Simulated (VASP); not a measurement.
Here is the system, in a cell already compressed to nearly 20 GPa:

```
Na
1.0
   -1.66417     1.66417     1.66417
    1.66417    -1.66417     1.66417
    1.66417     1.66417    -1.66417
Na
1
Direct
  0.00000   0.00000   0.00000
```

These are PBE GGA, VASP's PBE PAW potentials (set 64) (plane waves; VASP) values and carry that method's errors. Numerical set-up: 500 eV cut-off, 15×15×15 Γ-centred mesh, first-order Methfessel-Paxton smearing of 0.10 eV, potentials Na_pv.

Q: The ions, cell shape and volume at an external pressure of 20.0 GPa are relaxed. Which structure does the run end with?

A: 
```
Na
1.0
   -1.66328     1.66328     1.66328
    1.66328    -1.66328     1.66328
    1.66328     1.66328    -1.66328
Na
1
Direct
  0.00000   0.00000   0.00000
```
Space group Im-3m (229), at a tolerance of 0.03 Å.

Q: How do energy and volume change from the first to the last step?

A: The energy (σ→0) changes by +3.7 meV/atom and the volume by -0.2 %, in 3 ionic steps.

The compound is Na in the bcc structure. This run relaxes it under an external pressure of 20 GPa, from a cell already at 19.7 GPa, so the small change in volume isn't the compression from zero pressure. Symmetry was kept, so distortions that lower it aren't found.
